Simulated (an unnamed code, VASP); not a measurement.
## W2CO2: VASP beside the unnamed code

Wanted: the spread between two codes on one cell, functional and k mesh. The structure shown is the end of the unnamed-code relaxation below.

Program: the unnamed code. Level of theory: plane waves, with VASP 6.6.1 beside it; PBE. Results are calculated unless marked as measured.

## 1. The structure

The cell holds 10 atoms: 2 C, 4 W and 4 O. Cell: a = 3.008 Å, b = 5.159 Å, c = 32.600 Å, α = 90.0°, β = 90.0°, γ = 90.0°. It derives from W2CO2. Vacuum lies along c.

Coordinates:

```cif
data_structure
_symmetry_space_group_name_H-M 'P 1'
_symmetry_Int_Tables_number 1
_cell_length_a 3.0079
_cell_length_b 5.1588
_cell_length_c 32.6000
_cell_angle_alpha 90.000
_cell_angle_beta 90.000
_cell_angle_gamma 90.000
_cell_volume 505.87
loop_
_atom_site_label
_atom_site_type_symbol
_atom_site_fract_x
_atom_site_fract_y
_atom_site_fract_z
_atom_site_occupancy
C1 C 0.00000 0.00560 0.31091 1
C2 C 0.50000 0.49440 0.30259 1
W3 W 0.00000 0.38995 0.34485 1
W4 W 0.50000 0.81411 0.34836 1
W5 W 0.50000 0.11005 0.26865 1
W6 W 0.00000 0.68589 0.26513 1
O7 O 0.50000 0.18618 0.37581 1
O8 O 0.00000 0.70511 0.38799 1
O9 O 0.00000 0.31382 0.23768 1
O10 O 0.50000 0.79489 0.22551 1
```

## 2. The unnamed code: relaxation, PBE

The unnamed code runs on its PAW soft_1 files.

This run makes the geometry at which the two programs are then compared.

input.yaml reads:

```yaml
crystal:
  lattice:
    - [3.1120564748, 0.0, 0.0]
    - [-1.0e-10, 5.3902399304, 0.0]
    - [0.0, 0.0, 32.6]
  atoms:
    - { symbol: C, position: [0.0, 0.0066938292, 0.3108978713] }
    - { symbol: C, position: [0.5, 0.4933061708, 0.3025990612] }
    - { symbol: W, position: [0.0, 0.3512868526, 0.340550191] }
    - { symbol: W, position: [0.5, 0.8153798141, 0.3407311713] }
    - { symbol: W, position: [0.5, 0.1487131474, 0.2729467416] }
    - { symbol: W, position: [1.0, 0.6846201859, 0.2727657613] }
    - { symbol: O, position: [0.5, 0.1701430673, 0.372880895] }
    - { symbol: O, position: [1.0, 0.663190266, 0.3779957488] }
    - { symbol: O, position: [0.0, 0.3298569327, 0.2406160376] }
    - { symbol: O, position: [0.5, 0.836809734, 0.2355011838] }
  periodic: [true, true, false]
kpoints:
  mp_grid: { grid: [12, 8, 1] }
hamiltonian:
  xc: pbe
  pseudopotentials: { kind: paw, paw: { folder: soft_1 } }
scf:
  occupations: { method: methfessel_paxton, width: 0.2 }
output:
  forces: true
  stress: true
  eigenvalues: true
  write_density: true
  write_potential: true
  elf: true
  volumetric_format: npy
relax:
  adjacent_minimum: "off"
  f_tol: 0.002
  max_steps: 120
  cell: { stress_2d_tol: 0.005 }
```

Run with:

```console
$ dft run input.yaml --threads 4 --pin off --max-ram 16384MiB --backend cpu --events-out ev --progress --plain --runs-dir out
```

Numbers of over 12 decimals in the logs are rounded to 6 here.

The program printed:

```text
Engine: dft, aarch64-unknown-linux-gnu
Pseudopotentials: kind: paw
Pseudopotential: C, paw, valence charge 4, recommended cutoff 420 eV (normal), soft_1/C.paw
Pseudopotential: W, paw, valence charge 14, recommended cutoff 420 eV (normal), soft_1/W.paw
Pseudopotential: O, paw, valence charge 6, recommended cutoff 420 eV (normal), soft_1/O.paw
Functional definition: PBE
  parameter kappa = 0.804
  parameter beta = 0.066725
  exchange = pbe_x(kappa = kappa, mu = beta*pi^2/3)
  correlation = pbe_c(beta = beta)
Crystal: 10 atoms, lattice volume = 546.856 Å³
Basis set: ecut = 420 eV, 10693 PW (Γ), exchange–correlation on 48×80×450 points (8 copies of the dense FFT grid, shifted against one another)
Bands: 54, of which v1, the nominal top of the filled ones, is band 44 counted from 1 (43 counted from 0)
Symmetry: 4 space group operations
Space group: P21/m (ITA 11), of the structure as read, at distance tolerance 8.2e-5 Å
k-points: 35 of 96
Non-local potential: C, projectors of the file, l = 0: 2, l = 1: 2, l = 2: 1
Non-local potential: W, projectors of the file, l = 0: 3, l = 1: 2, l = 2: 2, l = 3: 1
Non-local potential: O, projectors of the file, l = 0: 2, l = 1: 2, l = 2: 1
PAW form: soft (Blöchl's): semilocal exchange-correlation on the pseudo side does not see the compensation charge
PAW one-centre angular grid: C, 110 points (default); XC on 64 Gauss nodes
PAW one-centre angular grid: W, 590 points (default); XC on 64 Gauss nodes
PAW one-centre angular grid: O, 110 points (default); XC on 64 Gauss nodes
Initial density: superposition of atomic densities (neutral atoms: chi_scale 0, normalization atom)
Initial wavefunctions: pseudopotential atomic-orbital guess
Functional: x = pbe(κ = 0.804, μ = 0.219515), c = pbe(β = 0.066725)
SCF iter   1: F=—  HF=-44324.894778 eV  |F-HF|=—  |Δ(HF+E_count)|=         —  Δρ=7.94e-2  dr2=4.22e1  ethr=3.10e-3  ⟨swp⟩=12.0  Hψ=12817  notcnv=0
preconditioner: auto → LDOS  [metal: Δε(μ)=0.060 eV  Ē_g=10.952 eV  σ=0.200 eV  W_gap=0.24  n_scr=54 (ndim 8)  ℏωp=11.9 eV  f_vac=0.768  D(μ)=1.69/eV (n_scr^D=6)  β→1.0]
SCF iter   2: F=—  HF=-44333.396607 eV  |F-HF|=—  |Δ(HF+E_count)|=    8.50e0  S|Δr|=    0.00e0  Δρ=1.48e-1  dr2=1.38e2  ethr=3.10e-3  ⟨swp⟩=6.9  Hψ=7459  notcnv=0  defer=108  recentre
SCF iter   3: F=—  HF=-44314.714606 eV  |F-HF|=—  |Δ(HF+E_count)|=    1.87e1  S|Δr|=    0.00e0  Δρ=2.04e-2  dr2=3.11e0  ethr=3.10e-3  ⟨swp⟩=5.5  Hψ=7493  notcnv=0  defer=57
SCF iter   4: F=—  HF=-44314.035276 eV  |F-HF|=—  |Δ(HF+E_count)|=   6.79e-1  S|Δr|=    0.00e0  Δρ=3.90e-3  dr2=9.98e-2  ethr=3.10e-3  ⟨swp⟩=3.3  Hψ=3860  notcnv=0  defer=64
SCF iter   5: F=—  HF=-44314.024421 eV  |F-HF|=—  |Δ(HF+E_count)|=   1.09e-2  S|Δr|=    0.00e0  Δρ=1.24e-3  dr2=9.70e-3  ethr=1.13e-4  ⟨swp⟩=3.6  Hψ=4747  notcnv=0  defer=62
SCF iter   6: F=—  HF=-44314.022605 eV  |F-HF|=—  |Δ(HF+E_count)|=   1.82e-3  S|Δr|=    0.00e0  Δρ=3.44e-4  dr2=3.27e-4  ethr=1.10e-5  ⟨swp⟩=3.4  Hψ=4268  notcnv=0  defer=62
SCF iter   7: F=—  HF=-44314.022774 eV  |F-HF|=—  |Δ(HF+E_count)|=   1.69e-4  S|Δr|=    0.00e0  Δρ=1.66e-4  dr2=1.95e-4  ethr=3.71e-7  ⟨swp⟩=3.2  Hψ=4422  notcnv=0  defer=62
SCF iter   8: F=—  HF=-44314.022744 eV  |F-HF|=—  |Δ(HF+E_count)|=   2.97e-5  S|Δr|=    0.00e0  Δρ=6.82e-5  dr2=4.19e-5  ethr=2.22e-7  ⟨swp⟩=3.3  Hψ=3865  notcnv=0  defer=62
SCF iter   9: F=—  HF=-44314.022514 eV  |F-HF|=—  |Δ(HF+E_count)|=   2.30e-4  S|Δr|=    0.00e0  Δρ=1.88e-5  dr2=1.85e-6  ethr=4.76e-8  ⟨swp⟩=3.1  Hψ=3909  notcnv=0  defer=62
iter 10 did not close the SCF: its close was put off until two iterations running show no level that it waits for move by more than its bar (scf_convergence_deferred on its scf_iter line)
SCF iter  10: F=-44314.022515 eV  HF=-44314.022515 eV  |F-HF|=5.84e-8  |Δ(HF+E_count)|=   5.59e-7  S|Δr|=    0.00e0  Δρ=4.05e-6  dr2=8.44e-8  ethr=1.14e-10  ⟨swp⟩=30.9  Hψ=28863  notcnv=0
iter 11 did not close the SCF: its close was put off until two iterations running show no level that it waits for move by more than its bar (scf_convergence_deferred on its scf_iter line)
SCF iter  11: F=-44314.022515 eV  HF=-44314.022515 eV  |F-HF|=3.42e-8  |Δ(HF+E_count)|=   6.52e-8  S|Δr|=    0.00e0  Δρ=8.08e-7  dr2=3.64e-9  ethr=9.59e-11  ⟨swp⟩=14.1  Hψ=20522  notcnv=0
SCF iter  12: F=-44314.022515 eV  HF=-44314.022515 eV  |F-HF|=1.43e-8  |Δ(HF+E_count)|=   2.13e-8  S|Δr|=    0.00e0  Δρ=2.67e-7  dr2=2.89e-10  ethr=4.14e-12  ⟨swp⟩=12.5  Hψ=17993  notcnv=0
SCF 1 converged in 12 iterations: F = -44314.022515 eV  dr2 = 2.89e-10
  greatest PAW one-centre occupation: 0.999 electrons in one spin orbital (limit 2), on the W atom at site 4 (counted from 0), in its partial waves of l = 0
[...]
SCF iter   7: F=—  HF=-44314.234438 eV  |F-HF|=—  |Δ(HF+E_count)|=  3.13e-10  S|Δr|=    0.00e0  Δρ=6.12e-8  dr2=1.89e-11  ethr=1.91e-14 (applied; sched 1.00e-12)  ⟨swp⟩=3.2  Hψ=4432  notcnv=0
SCF iter   8: F=-44314.234438 eV  HF=-44314.234438 eV  |F-HF|=1.53e-10  |Δ(HF+E_count)|=  8.00e-11  S|Δr|=    0.00e0  Δρ=6.33e-9  dr2=1.71e-13  ethr=1.00e-12  ⟨swp⟩=12.7  Hψ=14570  notcnv=0
SCF 31 converged in 8 iterations: F = -44314.234438 eV  dr2 = 1.71e-13
relax step  31: F+E_penalty+E_count = -44314.23443812 eV  Δ(F+E_penalty+E_count) = +2.553e-6 eV  max|allowed force component| = 1.941e-4 eV/Å  Δτ_max = 0.0000 Å  P = +0.000 N/m  Ω = 505.868 Å³  fix = [c, alpha, beta]  reactions: c +0.000 N/m; alpha -0.000 N/m/rad  stress off target by 1.27e-3 N/m on what of the cell is left free  SCF on the basis re-selected at this cell (its energy is not comparable with the rows above)  (8 SCF iters)
basis re-selected at this cell: Δ(F+E_penalty+E_count) = +2.553e-6 eV, ΔP = -0.000 N/m vs the last step (what re-selecting the basis moved, of the pressure what is left beyond the Pulay correction that the steps carried, after the strain that the cell walked since its last selection, with what the two solves' SCF thresholds leave and, on support functions, any second-order correction that the steps lacked; it is no m [...]
WARN: The output density's exchange-correlation potential varies sharply where the density is thin. Do not read a vacuum level from v_tot or v_xc, or from such a field of the output density. On a cell that repeats whose density bears no net charge and no dipole along the vacuum's axis use v_es (v_loc + v_h of the components); under efield.dipole_correction with no amplitude use v_es + v_field, which holds any externa [...]
SCF converged after 8 iterations
Stability not checked: this state was not tested for a lower state beside it, because cold or Methfessel-Paxton smearing, or corrected tetrahedra, fill the levels in a way that the test cannot read (fill_not_monotonic; see scf.lower_state_search)
Free energy (F): -44314.234438 eV
Harris-Foulkes:  -44314.234438 eV  (|F-HF|=1.53e-10)
Internal energy: -44314.241590 eV  (E = F + TS)
E sigma→0 (E₀):  -44314.236226 eV
Entropy (-TS):   0.007152 eV (0.715 meV/atom)
Fermi energy:    -6.619932 eV
--- Per-component energies (eV) ---
  E_band       = -2510.649407
  E_kinetic    = 2530.493059
  E_local      = -282793.789342  (includes V_loc(G=0)·N_el)
  E_nonlocal   = 153.547410
  E_hartree    = 139918.261858
  E_xc         = -1449.812757
  E_vxc        = -1405.050729  (∫ρ·V_xc dr)
  E_paw        = -35158.306021  (= ΣΔE_a)
  E_vpaw       = -832.377238  (= ΣTr[D̂ρ^β])
  E_aug_tail   = 0.003607  (compensation charges beyond the density's cutoff)
  E_ewald      = 132485.360597
  E_smearing   = 0.007152  (= −TS)
  E_closure    = -0.000000  (closes the sum)
  Σ components = -44314.234438   (vs F -44314.234438, Δ=0.00e0)
--- Forces (eV/Å), atoms counted from 1 ---
  atom   1  C     -0.00000000     0.00010882     0.00000832
  atom   2  C      0.00000000    -0.00010882    -0.00000832
  atom   3  W      0.00000000    -0.00019353     0.00019410
  atom   4  W      0.00000000    -0.00002787    -0.00013249
  atom   5  W     -0.00000000     0.00019353    -0.00019410
  atom   6  W     -0.00000000     0.00002787     0.00013249
  atom   7  O      0.00000000    -0.00010144     0.00012763
  atom   8  O      0.00000000    -0.00009882     0.00000126
  atom   9  O     -0.00000000     0.00010144    -0.00012763
  atom  10  O     -0.00000000     0.00009882    -0.00000126
  max |Σ_I F_I| component: 9.53e-21 eV/Å
--- 2D stress c σ (N/m, compression-positive) ---
       -0.001106      -0.000000      -0.000000
       -0.000000       0.001267       0.000000
       -0.000000       0.000000       0.000000
  P = ½ c Tr σ = 0.0001 N/m
--- Band table (eV; the first three rows and the last of 35) ---
  k-point 0: bands = [... 40 lower, -8.2408, -7.5914, -7.3222, -6.5905, -6.4086, -5.9802, -5.0627, -4.9850, ... 6 higher]
  k-point 1: bands = [... 40 lower, -8.3105, -7.5252, -7.3276, -6.5873, -6.3604, -6.0560, -5.5118, -4.8339, ... 6 higher]
  k-point 2: bands = [... 40 lower, -8.3865, -7.4672, -7.3632, -6.6377, -6.3068, -6.2400, -5.9247, -4.7567, ... 6 higher]
  k-point 34: bands = [... 40 lower, -8.4043, -8.4043, -6.9647, -6.9647, -4.4737, -4.4737, -4.0437, -4.0437, ... 6 higher]
--- Relaxed structure (28 steps of the walk, 22 accepted, 3 SCFs on fresh bases) ---
  F+E_penalty+E_count = -44314.23443812 eV   max|allowed force component| = 1.941e-4 eV/Å   (the final SCF, on the basis selected at the relaxed cell)
  cell:  # Å, volume = 505.8675 Å³
    - [3.007933, 2.790166014646601e-11, 0]
    - [-4.785341666968214e-11, 5.158828, 0]
    - [0, 0, 32.6]
  atoms:
    - { symbol: C, position: [0, 0.00560462, 0.310907] }
    - { symbol: C, position: [0.5, 0.494395, 0.302589] }
    - { symbol: W, position: [0, 0.389954, 0.344850] }
    - { symbol: W, position: [0.500000, 0.814115, 0.348364] }
    - { symbol: W, position: [0.5, 0.110046, 0.268647] }
    - { symbol: W, position: [1.000000, 0.685885, 0.265132] }
    - { symbol: O, position: [0.5, 0.186182, 0.375813] }
    - { symbol: O, position: [1.0, 0.705110, 0.387985] }
    - { symbol: O, position: [0, 0.313818, 0.237684] }
    - { symbol: O, position: [0.5, 0.794890, 0.225512] }
```

The job ended after 15 min (4 threads of Arm Neoverse V1, shared host; peak memory 1.5 GiB).

Reading the cycles: dr2 is the Hartree energy of the density residual (eV), the measure of convergence; HF is the Harris–Foulkes estimate of the energy, which meets the free energy F at convergence.

(Continued in part 2 of 2.)

[Lines on the potential files, build, host, timing and source positions are cut from VASP's logs without a mark.]

[Logs are printed without paths, hosts, clocks, repeated set-up lines and the standing remarks that a program may print on its own settings, such as how far it seeks lower states.]

[Hosts, paths, dates, database ids (printed as entryN), source tags and the programs' standing remarks are cut or masked in the printed files.]

[VASP runs that did not converge can be left out without a line of their own.]
